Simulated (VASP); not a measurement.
A VASP calculation is set up with these files.

File KPOINTS:
```
Automatic mesh
0
Gamma
6 6 6
0 0 0
```

### INCAR
```
SYSTEM = ZrO2
PREC = Accurate
ENCUT = 520
EDIFF = 1E-3
NELM = 100
ALGO = Normal
LREAL = .FALSE.
LASPH = .TRUE.
ISMEAR = 0
SIGMA = 0.05
GGA = PE
LMAXMIX = 4
LWAVE = .FALSE.
LCHARG = .FALSE.
ISIF = 3
IBRION = 2
NSW = 40
EDIFFG = -0.001
```

POSCAR:
```
ZrO2
1
    0.0000000000     2.5959000000     2.5959000000
    2.5959000000     0.0000000000     2.5959000000
    2.5959000000     2.5959000000     0.0000000000
Zr O
1 2
Direct
 -0.0134827998   0.0134827998   0.0327439424
  0.2500000000   0.2500000000   0.2500000000
  0.7500000000   0.7500000000   0.7500000000
```

POTCAR, in this order: Zr_sv O (PBE.64 set). Program: vasp_std.

Output

standard output:
```
...
 bond charge predicted
       N       E                     dE             d eps       ncg     rms          rms(c)
DAV:   1    -0.285701359334E+02    0.38290E-04   -0.49332E-03  2224   0.747E-01    0.502E-02
DAV:   2    -0.285701093087E+02    0.26625E-04   -0.13493E-04  2640   0.115E-01
  34 F= -.28570109E+02 E0= -.28570109E+02  d E =0.164989E-03
 curvature:  -0.02 expect dE=-0.476E-04 dE for cont linesearch -0.200E-04
 ZBRENT: interpolating
 opt :   2.0080  next Energy=   -28.570619 (dE=-0.345E-03)
 bond charge predicted
       N       E                     dE             d eps       ncg     rms          rms(c)
DAV:   1    -0.285701439309E+02   -0.79975E-05   -0.50500E-04  2200   0.238E-01    0.174E-02
DAV:   2    -0.285701428251E+02    0.11058E-05   -0.13737E-05  1248   0.381E-02
  35 F= -.28570143E+02 E0= -.28570143E+02  d E =0.131472E-03
 curvature:  -0.03 expect dE=-0.327E-04 dE for cont linesearch -0.135E-04
 ZBRENT: accuracy reached
 trial: gam= 0.00000 g(F)=  0.442E-03 g(S)=  0.824E-03 ort =-0.602E-03 (trialstep = 0.434E+00)
 search vector abs. value=  0.127E-02
 bond charge predicted
       N       E                     dE             d eps       ncg     rms          rms(c)
DAV:   1    -0.285712475484E+02   -0.11036E-02   -0.58574E-02  2176   0.240E+00    0.289E-01
DAV:   2    -0.285706132837E+02    0.63426E-03   -0.23942E-03  3152   0.444E-01
  36 F= -.28570613E+02 E0= -.28570613E+02  d E =-.470459E-03
 ZBRENT: can't locate minimum, use default step
 trial-energy change:   -0.000470  1 .order   -0.000686   -0.000550   -0.000822
 step:   1.7368(harm=  1.7368)  dis= 0.00564  next Energy=   -28.574520 (dE=-0.438E-02)
 bond charge predicted
       N       E                     dE             d eps       ncg     rms          rms(c)
DAV:   1    -0.285769225691E+02   -0.56750E-02   -0.51455E-01  2176   0.710E+00    0.888E-01
DAV:   2    -0.285706224156E+02    0.63002E-02   -0.21561E-02  3160   0.134E+00    0.366E-01
DAV:   3    -0.285689265523E+02    0.16959E-02   -0.53291E-03  3320   0.666E-01    0.105E-01
DAV:   4    -0.285689569446E+02   -0.30392E-04   -0.49024E-04  2848   0.179E-01
  37 F= -.28568957E+02 E0= -.28568957E+02  d E =0.118588E-02
 curvature:  -1.30 expect dE=-0.603E-02 dE for cont linesearch -0.410E-02
 ZBRENT: interpolating
 opt :   1.0684  next Energy=   -28.571214 (dE=-0.107E-02)
 bond charge predicted
       N       E                     dE             d eps       ncg     rms          rms(c)
DAV:   1    -0.285720695739E+02   -0.31430E-02   -0.14212E-01  2176   0.372E+00    0.458E-01
DAV:   2    -0.285706557655E+02    0.14138E-02   -0.59227E-03  3152   0.696E-01    0.201E-01
DAV:   3    -0.285702025774E+02    0.45319E-03   -0.12150E-03  3200   0.332E-01
  38 F= -.28570203E+02 E0= -.28570203E+02  d E =-.597523E-04
 curvature:  -0.19 expect dE=-0.748E-03 dE for cont linesearch -0.476E-03
 ZBRENT: interpolating
 opt :   0.7615  next Energy=   -28.570475 (dE=-0.332E-03)
 bond charge predicted
       N       E                     dE             d eps       ncg     rms          rms(c)
DAV:   1    -0.285708226294E+02   -0.16686E-03   -0.27688E-02  2176   0.166E+00    0.185E-01
DAV:   2    -0.285704978628E+02    0.32477E-03   -0.10992E-03  3160   0.301E-01
  39 F= -.28570498E+02 E0= -.28570498E+02  d E =-.355038E-03
 curvature:  -0.11 expect dE=-0.403E-03 dE for cont linesearch -0.231E-03
 ZBRENT: bisectioning
 opt :   0.5978  next Energy=   -28.570759 (dE=-0.616E-03)
 bond charge predicted
       N       E                     dE             d eps       ncg     rms          rms(c)
DAV:   1    -0.285706147716E+02    0.20786E-03   -0.67635E-03  2176   0.802E-01    0.106E-01
DAV:   2    -0.285704792268E+02    0.13554E-03   -0.33456E-04  2864   0.164E-01
  40 F= -.28570479E+02 E0= -.28570479E+02  d E =-.336402E-03
 curvature:  -0.12 expect dE=-0.180E-03 dE for cont linesearch -0.771E-04
 ZBRENT: bisectioning
 opt :   0.5160  next Energy=   -28.570537 (dE=-0.394E-03)
```

OUTCAR:
```
------------------------ aborting loop because EDIFF is reached ----------------------------------------
  FORCE on cell =-STRESS in cart. coord.  units (eV):
  Direction    XX          YY          ZZ          XY          YZ          ZX
  --------------------------------------------------------------------------------------
  Total        0.1689596      0.1671993      0.1647306     -0.0514819      0.0000000      0.0000000
  in kB        8.0861681      8.0019229      7.8837769     -2.4638510      0.0000000      0.0000000
  external PRESSURE =       7.9906227 kB  Pullay stress =       0.0000000 kB
  volume of cell :       33.48
      direct lattice vectors                 reciprocal lattice vectors
    -0.000866878  2.558028589  2.558032461    -0.195395232  0.195396806  0.195462727
     2.558051262 -0.000864803  2.558032461     0.195395232 -0.195396806  0.195462727
     2.557184384  2.557163786  0.000000000     0.195527393  0.195529284 -0.195462727
 POSITION                                       TOTAL-FORCE (eV/Angst)
 -----------------------------------------------------------------------------------
      0.03760      2.57400      2.55803         0.005661      0.002662     -0.000000
      1.31847      1.29521      1.27812        -0.002831     -0.001331      0.015482
      3.87566      3.85238      3.83794        -0.002831     -0.001331     -0.015482
 -----------------------------------------------------------------------------------
    total drift:                               -0.000508     -0.000783     -0.000001
  FREE ENERGIE OF THE ION-ELECTRON SYSTEM (eV)
  ---------------------------------------------------
  free  energy   TOTEN  =       -28.5704792268 eV

  energy  without entropy=      -28.5704792268  energy(sigma->0) =      -28.57047923
```
(Selected blocks of OUTCAR.)

### Question
Read the log: what went wrong, and how is it fixed?

### Answer
The cause: EDIFF is too loose for the force threshold. Convergence was not reached. Against the sound run, the energy per atom (σ→0) hardly moves; the pressure rises by 0.81 GPa; the largest force rises by 0.015 eV/Å; the band gap is nearly the same. To mend it, set EDIFF = 1E-7.

The mended run (PBE GGA, plane waves, VASP's PBE PAW potentials (set 64)) converges, and its OSZICAR ends with
```
  16 F= -.28570522E+02 E0= -.28570522E+02  d E =-.606899E-05
```

The compound is ZrO2 in the fluorite structure, the high-temperature cubic form, which is unstable at 0 K; the monoclinic form is the stable one. In the starting cell atoms are displaced from their ideal sites.
